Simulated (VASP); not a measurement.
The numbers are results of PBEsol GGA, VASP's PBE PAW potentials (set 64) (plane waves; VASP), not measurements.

The input files of a VASP run:

INCAR:
```
ISMEAR=1   # Methfessel-Paxton
SYSTEM=TiSe2
LWAVE=F
ISIF=2   # forces and stress, cell fixed
LREAL=F   # projection in real space or not
EDIFF=1E-7   # SCF stop (eV)
ENCUT=480
NELM=100
PREC=Accurate
GGA=PS
LCHARG=F
LMAXMIX=4   # l cut-off of mixed one-centre charges
LASPH=T
ALGO=Normal
SIGMA=0.1   # width (eV)
```

POSCAR:
```
TiSe2
1
    1.7387150359    -3.0115428490    -0.0000000000
    1.7387150359     3.0115428490    -0.0000000000
    0.0000000000     0.0000000000     5.8973799444
Ti Se
1 2
Direct
  0.0000000000   0.0000000000   0.0000000000
  0.3620898687   0.6954238687   0.2619488643
  0.6666670000   0.3333330000   0.7380511357
```

KPOINTS:
```
kpoints
0
G
10 10 6
0 0 0
```

POTCAR, in this order: Ti_sv Se (PBE.64 set). Program: vasp_std.

Output

### OSZICAR
```
       N       E                     dE             d eps       ncg     rms          rms(c)
DAV:   1     0.191655393567E+03    0.19166E+03   -0.11230E+04  9728   0.140E+03
DAV:   2    -0.298371903281E+01   -0.19464E+03   -0.19279E+03 10584   0.360E+02
DAV:   3    -0.218453657423E+02   -0.18862E+02   -0.18269E+02 15088   0.101E+02
DAV:   4    -0.223495427326E+02   -0.50418E+00   -0.50401E+00 12080   0.170E+01
DAV:   5    -0.223693560798E+02   -0.19813E-01   -0.19812E-01 15384   0.282E+00    0.130E+01
DAV:   6    -0.209966232881E+02    0.13727E+01   -0.44149E+01 12952   0.491E+01    0.106E+01
DAV:   7    -0.197196465392E+02    0.12770E+01   -0.26847E+01 13848   0.342E+01    0.492E+00
DAV:   8    -0.194893191492E+02    0.23033E+00   -0.36244E+00 12152   0.145E+01    0.194E+00
DAV:   9    -0.194436339614E+02    0.45685E-01   -0.42392E-01 12296   0.497E+00    0.382E-01
DAV:  10    -0.194449108035E+02   -0.12768E-02   -0.15298E-02 10680   0.111E+00    0.217E-01
DAV:  11    -0.194449276937E+02   -0.16890E-04   -0.15764E-02 14680   0.816E-01    0.174E-01
DAV:  12    -0.194444201379E+02    0.50756E-03   -0.29705E-03 13592   0.358E-01    0.393E-02
DAV:  13    -0.194444242334E+02   -0.40955E-05   -0.43755E-05 10488   0.582E-02    0.188E-02
DAV:  14    -0.194444179665E+02    0.62668E-05   -0.39857E-05 15176   0.386E-02    0.403E-03
DAV:  15    -0.194444178579E+02    0.10868E-06   -0.88682E-07 10056   0.688E-03    0.170E-03
DAV:  16    -0.194444178690E+02   -0.11107E-07   -0.39569E-07 10312   0.334E-03
   1 F= -.19444418E+02 E0= -.19444432E+02  d E =0.425325E-04
```

OUTCAR:
```
------------------------ aborting loop because EDIFF is reached ----------------------------------------
  FORCE on cell =-STRESS in cart. coord.  units (eV):
  Direction    XX          YY          ZZ          XY          YZ          ZX
  --------------------------------------------------------------------------------------
  Total        0.0812347      0.0914514      0.2160832     -0.2508881      0.0661892     -0.7963841
  in kB        2.1073935      2.3724360      5.6056367     -6.5085468      1.7170812    -20.6598227
  external PRESSURE =       3.3618221 kB  Pullay stress =       0.0000000 kB
  volume of cell :       61.76
      direct lattice vectors                 reciprocal lattice vectors
     1.738715036 -3.011542849  0.000000000     0.287568687 -0.166027855  0.000000000
     1.738715036  3.011542849  0.000000000     0.287568687  0.166027855  0.000000000
     0.000000000  0.000000000  5.897379944     0.000000000  0.000000000  0.169566826
 POSITION                                       TOTAL-FORCE (eV/Angst)
 -----------------------------------------------------------------------------------
      0.00000      0.00000      0.00000         0.207307     -0.028927     -0.067704
      1.83872      1.00385      1.54481        -0.388355      0.033493      0.061134
      1.73872     -1.00385      4.35257         0.181048     -0.004566      0.006570
 -----------------------------------------------------------------------------------
    total drift:                                0.000008     -0.000044     -0.000007
  FREE ENERGIE OF THE ION-ELECTRON SYSTEM (eV)
  ---------------------------------------------------
  free  energy   TOTEN  =       -19.4444178690 eV

  energy  without entropy=      -19.4444604015  energy(sigma->0) =      -19.44443205
```
(Selected blocks of OUTCAR.)

Without a dispersion term in the relaxation, distances and binding between the weakly bound layers, chains or molecules are unreliable, and so is what depends on them.

The compound is TiSe2 in the 1T layered structure. This cell was strained or had an atom moved on purpose.
